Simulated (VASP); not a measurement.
The cell holds one TaC (rock salt) (110) slab, with vacuum along c, ions free to move until forces fall under 0.03 eV/Å, no reconstruction beyond this cell, dipole correction on.

Data:

```yaml
crystal:
  lattice:
    - [3.16682, 0.00000, 0.00000]
    - [0.00000, 4.47856, 0.00000]
    - [0.00000, 0.00000, 24.56286]
  atoms:
    - { symbol: Ta, position: [0.00000, 0.00000, 0.34597] }
    - { symbol: Ta, position: [0.50000, 0.50000, 0.39886] }
    - { symbol: Ta, position: [0.00000, 0.00000, 0.46657] }
    - { symbol: Ta, position: [0.50000, 0.50000, 0.53343] }
    - { symbol: Ta, position: [0.00000, 0.00000, 0.60114] }
    - { symbol: Ta, position: [0.50000, 0.50000, 0.65403] }
    - { symbol: C, position: [0.50000, 0.00000, 0.40256] }
    - { symbol: C, position: [0.00000, 0.50000, 0.33774] }
    - { symbol: C, position: [0.50000, 0.00000, 0.53209] }
    - { symbol: C, position: [0.00000, 0.50000, 0.46791] }
    - { symbol: C, position: [0.50000, 0.00000, 0.66226] }
    - { symbol: C, position: [0.00000, 0.50000, 0.59744] }
```

Computed with PBE GGA, VASP's PBE PAW potentials (set 64) (plane waves; VASP). Numerical set-up: 450 eV cut-off, 9×6×1 Γ-centred mesh, first-order Methfessel-Paxton smearing of 0.10 eV, potentials Ta_pv C.

Slab and bulk use different k-meshes, so the surface energy is good to a few per cent at best. Unless said otherwise, spin-orbit coupling is left out, though it shifts the bands of the heavy elements here.

Question: Predict its surface energy, work function, band gap (on the k-mesh).

Answer: 
| Item | Result |
|---|---|
| surface energy | 3.18 J/m^2 |
| work function | 3.93 eV |
| band gap (on the k-mesh) | none (metal, semimetal or under 0.01 eV) |

The cell is a thin slab with vacuum, built from TaC (rock salt): (110) face.
